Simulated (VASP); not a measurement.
Here is the system:

```yaml
crystal:
  lattice:
    - [0.00000, 3.23537, 3.23537]
    - [3.23537, 0.00000, 3.23537]
    - [3.23537, 3.23537, 0.00000]
  atoms:
    - { symbol: Sn, position: [0.00000, 0.00000, 0.00000] }
    - { symbol: Sn, position: [0.25000, 0.25000, 0.25000] }
```

These are rev-vdW-DF2, VASP's PBE PAW potentials (set 64) (plane waves; VASP 6.6.1) values and carry that method's errors. Settings: 520 eV cut-off, 10×10×10 Γ-centred mesh, first-order Methfessel-Paxton smearing of 0.10 eV, potentials Sn_d.

Give the stress tensor in GPa (positive for a compressed cell).

```
2.67  0.00  0.00
0.00  2.67  0.00
0.00  0.00  2.67
```
The pressure is its mean diagonal, 2.67 GPa.

The compound is Sn in the diamond structure, grey tin, stable below 13 °C. This cell is one point of a volume scan, at 0.94 of the reference volume.
